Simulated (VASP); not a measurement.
These are HSE06 screened hybrid, VASP's PBE PAW potentials (set 64) (plane waves; VASP) values and carry that method's errors.

The input files of a VASP run:

### POSCAR
```
MnF2
1
    4.8730600000     0.0000000000     0.0000000000
    0.0000000000     4.8730600000     0.0000000000
    0.0000000000     0.0000000000     3.3104300000
Mn F
2 4
Direct
  0.4974010000   0.4980390000   0.5049580000
  0.0001680000  -0.0053440000  -0.0094620000
  0.6985590000   0.6974220000  -0.0004720000
  0.3011810000   0.3089150000  -0.0008290000
  0.8080540000   0.1919810000   0.4967360000
  0.1946360000   0.8089870000   0.5090680000
```

### INCAR
```
SYSTEM = MnF2
PREC = Accurate
ENCUT = 400
EDIFF = 1E-6
NELM = 100
ALGO = Normal
LREAL = .FALSE.
LASPH = .TRUE.
ISMEAR = 0
SIGMA = 0.05
GGA = PE
HFSCREEN = 0.2
AEXX = 0.25
LHFCALC = .TRUE.
PRECFOCK = Fast
ISYM = 3
LMAXMIX = 4
LWAVE = .FALSE.
LCHARG = .FALSE.
ISIF = 2
ISPIN = 2
LORBIT = 11
```

### KPOINTS
```
Automatic mesh
0
Gamma
2 2 2
0 0 0
```

POTCAR, in this order: Mn_pv F (PBE.64 set). Program: vasp_std. The INCAR's line for the spin-polarised start is left out here.

What VASP printed:

**OUTCAR**
```
 ion  position               nearest neighbor table
   1  0.497  0.498  0.505-   4 2.11   6 2.11   5 2.13   4 2.14   3 2.14   3 2.17
   2  0.000  0.995  0.991-   6 2.06   3 2.06   5 2.12   4 2.12   5 2.15   6 2.16
   3  0.699  0.697  1.000-   2 2.06   1 2.14   1 2.17
   4  0.301  0.309  0.999-   1 2.11   2 2.12   1 2.14
   5  0.808  0.192  0.497-   2 2.12   1 2.13   2 2.15
   6  0.195  0.809  0.509-   2 2.06   1 2.11   2 2.16
  LATTYP: Found a simple tetragonal cell.
 ALAT       =     4.8730600000
 C/A-ratio  =     0.6793329038
 Subroutine PRICEL returns:
 Original cell was already a primitive cell.
 Subroutine GETGRP returns: Found  1 space group operations
The static configuration has the point symmetry C_1 .
The dynamic configuration has the point symmetry C_1 .
The overall configuration has the point symmetry C_1 .
 Subroutine INISYM returns: Found  1 space group operations
 Subroutine IBZKPT returns following result:
 Found      8 irreducible k-points:

 Following reciprocal coordinates:
            Coordinates               Weight
  0.000000  0.000000  0.000000      1.000000
  0.500000  0.000000  0.000000      1.000000
  0.000000  0.500000  0.000000      1.000000
...
```

**OSZICAR**
```
       N       E                     dE             d eps       ncg     rms          rms(c)
DAV:   1    -0.151761853373E+03   -0.15176E+03   -0.27161E+04  1192   0.143E+03
DAV:   2    -0.740734400523E+03   -0.58897E+03   -0.55134E+03  1252   0.448E+02
DAV:   3    -0.793699976935E+03   -0.52966E+02   -0.52464E+02  1252   0.147E+02
DAV:   4    -0.794574510140E+03   -0.87453E+00   -0.87301E+00  1224   0.207E+01
DAV:   5    -0.616008306997E+02    0.73297E+03   -0.41651E+00  1248   0.225E+01    0.251E+01
DAV:   6    -0.565125867109E+02    0.50882E+01   -0.16209E+01  1312   0.297E+01    0.155E+01
DAV:   7    -0.569245740354E+02   -0.41199E+00   -0.30428E+00  1208   0.104E+01    0.127E+01
DAV:   8    -0.568106097984E+02    0.11396E+00   -0.18424E-01  1220   0.440E+00    0.743E+00
DAV:   9    -0.567860618515E+02    0.24548E-01   -0.10797E-01  1208   0.232E+00    0.408E+00
DAV:  10    -0.567791152484E+02    0.69466E-02   -0.56298E-03  1204   0.744E-01    0.238E+00
DAV:  11    -0.567761745028E+02    0.29407E-02   -0.32961E-03  1296   0.566E-01    0.148E+00
DAV:  12    -0.567754621962E+02    0.71231E-03   -0.15243E-03  1212   0.269E-01    0.899E-01
DAV:  13    -0.567752753461E+02    0.18685E-03   -0.30396E-04  1208   0.159E-01    0.547E-01
DAV:  14    -0.567752256296E+02    0.49716E-04   -0.12002E-04  1204   0.947E-02    0.318E-01
DAV:  15    -0.567752192214E+02    0.64082E-05   -0.40254E-05  1232   0.611E-02    0.195E-01
DAV:  16    -0.567752242933E+02   -0.50719E-05   -0.15375E-05  1204   0.307E-02    0.116E-01
DAV:  17    -0.567752263244E+02   -0.20311E-05   -0.58081E-06  1164   0.219E-02    0.710E-02
DAV:  18    -0.567752296854E+02   -0.33610E-05   -0.23823E-06   992   0.124E-02    0.417E-02
DAV:  19    -0.567752301766E+02   -0.49127E-06   -0.88355E-07   728   0.864E-03
   1 F= -.56775230E+02 E0= -.56775230E+02  d E =-.345317E-22  mag=    10.0009
```

File OUTCAR:
```
------------------------ aborting loop because EDIFF is reached ----------------------------------------
  FORCE on cell =-STRESS in cart. coord.  units (eV):
  Direction    XX          YY          ZZ          XY          YZ          ZX
  --------------------------------------------------------------------------------------
  Total       -3.6274371     -3.6360946     -3.0535433      0.1041490      0.0986576     -0.1603963
  in kB      -73.9303124    -74.1067613    -62.2338598      2.1226469      2.0107267     -3.2690163
  external PRESSURE =     -70.0903112 kB  Pullay stress =       0.0000000 kB
  volume of cell :       78.61
      direct lattice vectors                 reciprocal lattice vectors
     4.873060000  0.000000000  0.000000000     0.205209868  0.000000000  0.000000000
     0.000000000  4.873060000  0.000000000     0.000000000  0.205209868  0.000000000
     0.000000000  0.000000000  3.310430000     0.000000000  0.000000000  0.302075561
 POSITION                                       TOTAL-FORCE (eV/Angst)
 -----------------------------------------------------------------------------------
      2.42386      2.42697      1.67163         0.151302      0.007972     -0.130971
      0.00082      4.84702      3.27911         0.011092      0.278415      0.342295
      3.40412      3.39858      3.30887        -0.249876     -0.246404      0.066584
      1.46767      1.50536      3.30769         0.028714     -0.001857      0.086033
      3.93770      0.93553      1.64441        -0.194099      0.179794     -0.069839
      0.94847      3.94224      1.68523         0.252866     -0.217919     -0.294102
 -----------------------------------------------------------------------------------
    total drift:                                0.004148      0.012325     -0.002378
  FREE ENERGIE OF THE ION-ELECTRON SYSTEM (eV)
  ---------------------------------------------------
  free  energy   TOTEN  =       -56.7752301766 eV

  energy  without entropy=      -56.7752301766  energy(sigma->0) =      -56.77523018

  exchange ACFDT corr.  =         0.00000000  see jH, gK, PRB 81, 115126

 total charge

# of ion       s       p       d       tot
------------------------------------------
    1        0.149   6.135   4.932  11.216
    2        0.155   6.145   4.946  11.246
    3        1.774   4.433   0.000   6.207
    4        1.774   4.433   0.000   6.206
    5        1.774   4.432   0.000   6.205
    6        1.774   4.436   0.000   6.210
--------------------------------------------------
tot          7.399  30.014   9.878  47.291

 magnetization (x)

# of ion       s       p       d       tot
------------------------------------------
    1        0.018   0.015   4.632   4.665
    2        0.019   0.016   4.624   4.658
    3        0.007   0.066   0.000   0.074
    4        0.007   0.066   0.000   0.074
    5        0.007   0.066   0.000   0.073
    6        0.007   0.068   0.000   0.075
--------------------------------------------------
tot          0.066   0.297   9.256   9.619
```
(Selected blocks of OUTCAR.)

At this cut-off the stress carries a Pulay error, which pulls relaxed volumes low.  The run has a spin-polarised start. Other spin orders were not tried in this run. The state shown is ferromagnetic, whereas MnF2 orders antiferromagnetically at low temperature.

The structure comes from a computed database's MnF2 entry; how it stands against other phases isn't given here. The cell was not relaxed at this level, atoms are displaced from their ideal sites. The k-mesh is coarse (spacing up to 0.95 per Å, 2π included), so the numbers may not be converged in it. The run is one of a series of settings (AEXX = 0.25, GGA = PE, HFSCREEN = 0.2, ISYM = 3, LDAU removed, LDAUJ removed, LDAUL removed, LDAUTYPE removed, LDAUU removed, LHFCALC = .TRUE., PRECFOCK = Fast, KPOINTS 2×2×2 Γ-centred mesh, POTCAR Mn_pv F (PBE.64 set) against the base run), some of them coarse on purpose.
